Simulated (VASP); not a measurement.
All values below come from PBE GGA with spin-orbit coupling, VASP's PBE PAW potentials (set 64) (plane waves; VASP).

VASP input:

**KPOINTS**
```
Regular mesh
0
G
3 3 3
```

### INCAR
```
ALGO=Normal
EDIFF=1E-6
ENCUT=300
GGA=PE
GGA_COMPAT=.FALSE.
ISIF=2
ISMEAR=0
LASPH=.TRUE.
LCHARG=.FALSE.
LMAXMIX=4
LNONCOLLINEAR=.TRUE.
LORBIT=11
LREAL=.FALSE.
LSORBIT=.TRUE.
LWAVE=.FALSE.
MAGMOM=15*0.0
NELM=100
PREC=Accurate
SIGMA=0.01
SYSTEM=CsSnBr3
```

POSCAR:
```
CsSnBr3
1
    5.8390100000     0.0000000000     0.0000000000
    0.0000000000     5.8390100000     0.0000000000
    0.0000000000     0.0000000000     5.8390100000
Cs Sn Br
1 1 3
Direct
  0.0000000000   0.0000000000   0.0000000000
  0.5000000000   0.5000000000   0.5000000000
  0.5000000000   0.0000000000   0.5000000000
  0.0000000000   0.5000000000   0.5000000000
  0.5000000000   0.5000000000   0.0000000000
```

POTCAR, in this order: Cs_sv Sn_d Br (PBE.64 set). Program: vasp_ncl.

**Question.** Estimate the energy per atom (σ→0).

**Answer.** 
```yaml
energy per atom (σ→0): -3.254 eV/atom
```

### OSZICAR
```
...
DAV:   7    -0.162611653120E+02    0.31529E-01   -0.35228E-01   560   0.266E+00    0.130E+00
DAV:   8    -0.162655958712E+02   -0.44306E-02   -0.21102E-02   480   0.921E-01    0.666E-01
DAV:   9    -0.162686533719E+02   -0.30575E-02   -0.68962E-03   500   0.638E-01    0.112E-01
DAV:  10    -0.162691483979E+02   -0.49503E-03   -0.16523E-03   536   0.267E-01    0.636E-02
DAV:  11    -0.162693319879E+02   -0.18359E-03   -0.40195E-04   456   0.117E-01    0.136E-02
DAV:  12    -0.162693421903E+02   -0.10202E-04   -0.37673E-05   536   0.370E-02    0.924E-03
DAV:  13    -0.162693431620E+02   -0.97176E-06   -0.29476E-06   464   0.153E-02
   1 F= -.16269343E+02 E0= -.16269343E+02  d E =-.320898E-20  mag=    -0.0000    -0.0000    -0.0000
```

The structure comes from a computed database's CsSnBr3 entry (Pm-3m); how it stands against other phases isn't given here. The cell was not relaxed at this level. The run is one of a series of settings (GGA_COMPAT = .FALSE., LNONCOLLINEAR = .TRUE., LSORBIT = .TRUE., MAGMOM = 0.0 0.0 0.0 0.0 0.0 0.0 0.0 0.0 0.0 0.0 0.0 0.0 0.0 0.0 0.0, program vasp_ncl against the base run), some of them coarse on purpose.
